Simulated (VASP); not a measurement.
OSZICAR of a VASP run on C (diamond):

OSZICAR:
```
       N       E                     dE             d eps       ncg     rms          rms(c)
DAV:   1     0.196955276995E-01    0.19696E-01   -0.51803E+03  7992   0.100E+03
DAV:   2    -0.183964209327E+02   -0.18416E+02   -0.17659E+02 11744   0.113E+02
DAV:   3    -0.185099774629E+02   -0.11356E+00   -0.11356E+00  8264   0.113E+01
DAV:   4    -0.185101739140E+02   -0.19645E-03   -0.19645E-03 11128   0.434E-01
DAV:   5    -0.185101740885E+02   -0.17443E-06   -0.17506E-06  8160   0.526E-03    0.596E+00
DAV:   6    -0.179366407122E+02    0.57353E+00   -0.44409E-01  7944   0.541E+00    0.358E+00
DAV:   7    -0.177476999919E+02    0.18894E+00   -0.46832E-01  9088   0.567E+00    0.861E-01
DAV:   8    -0.177490097361E+02   -0.13097E-02   -0.17812E-03  7752   0.511E-01    0.537E-02
DAV:   9    -0.177490060855E+02    0.36506E-05   -0.16475E-04 10992   0.113E-01    0.280E-02
DAV:  10    -0.177490181725E+02   -0.12087E-04   -0.12242E-05  7992   0.418E-02    0.620E-03
DAV:  11    -0.177490180218E+02    0.15077E-06   -0.38888E-08  5168   0.238E-03
   1 F= -.17749018E+02 E0= -.17748923E+02  d E =-.189048E-03
```

Q: Which electronic solver shows in the log?

A: It is blocked Davidson (ALGO = Normal, or the opening steps of other solvers). The INCAR had ALGO = Normal.

Q: Can the final energy be trusted as converged?

A: The run converged. It stopped with EDIFF = 1E-6, NELM = 100 (PBE GGA, plane waves, VASP's PBE PAW potentials (set 64)). The cell is charged, with a uniform compensating background.

The compound is C in the diamond structure. The cell was not relaxed at this level, atoms are displaced from their ideal sites. The run is one of a series of settings (NELECT = 8.02 against the base run), some of them coarse on purpose.
